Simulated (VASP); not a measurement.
# As₂Se: restarted molecular dynamics, 2 variants

As₂Se, I4_1/amd (no. 141), 12 atoms in the cell. PBE, molecular dynamics; PAW potentials Se, As (PBE set).

| Restart from | Temperature at the end (K) | The same without a restart (K) | Potential energy at the end (eV/atom) | The same without a restart (eV/atom) | Electronic steps in the first step after the restart | Time (s) |
|---|---|---|---|---|---|---|
| CONTCAR with velocities, WAVECAR read | 932.0 | 932.0 | -4.17749 | -4.17749 | 5 | 181 |
| CONTCAR with velocities, no WAVECAR | 932.0 | 932.0 | -4.17749 | -4.17749 | 14 | 188 |

Limits: 180 fs of 12 atoms are too short for converged averages; the cell is only 5.3 Å across, so each atom moves in step with near copies of itself.

## Input of the first row

INCAR.step1:
```
  ALGO = Fast
  EDIFF = 1E-6
  ENCUT = 210
  GGA = PE
  IBRION = 0
  ISIF = 2
  ISMEAR = -1
  ISYM = 0
  KPAR = 2
  LASPH = T
  LCHARG = F
  LREAL = Auto
  LWAVE = T
  MDALGO = 4
  NELM = 60
  NELMIN = 4
  NHC_NCHAINS = 3
  NHC_PERIOD = 30
  NSW = 30
  POTIM = 3.0
  PREC = Normal
  RANDOM_SEED = 518970 0 0
  SIGMA = 0.05
  TEBEG = 1000
```

INCAR.step2, as INCAR.step1 but for:
```
- LWAVE = T
+ LWAVE = F
```

KPOINTS:
```
k-points
0
Monkhorst-Pack
  2 2 2
```

POSCAR.step1:
```
As2Se
1.0
    7.0588360000      0.0000000000      0.0000000000
    0.0000000000      7.0588360000      0.0000000000
    0.0000000000      0.0000000000      5.3071420000
Se As
4 8
Direct
    0.0000000000      0.5000000000      0.7500000000
    0.0000000000      0.0000000000      0.5000000000
    0.5000000000      0.0000000000      0.2500000000
    0.5000000000      0.5000000000      0.0000000000
    0.7500000000      0.5000000000      0.3750000000
    0.2500000000      0.5000000000      0.3750000000
    0.0000000000      0.2500000000      0.1250000000
    0.0000000000      0.7500000000      0.1250000000
    0.2500000000      0.0000000000      0.8750000000
    0.7500000000      0.0000000000      0.8750000000
    0.5000000000      0.7500000000      0.6250000000
    0.5000000000      0.2500000000      0.6250000000
```

Commands (each step's output is kept before the next begins):
```
cat potpaw_PBE.64/Se/POTCAR potpaw_PBE.64/As/POTCAR > POTCAR
cp INCAR.step1 INCAR
cp POSCAR.step1 POSCAR
mpirun -np 2 vasp_std > vasp.out
cp CONTCAR POSCAR
cp INCAR.step2 INCAR
mpirun -np 2 vasp_std > vasp.out
```

Changes of the last row against the first:
```
(step 1)
- LWAVE = True
+ LWAVE = False
```

VASP 6.6.1 took 181 s on 2 cores (Intel Xeon 6975P-C (Granite Rapids)), a shared host.
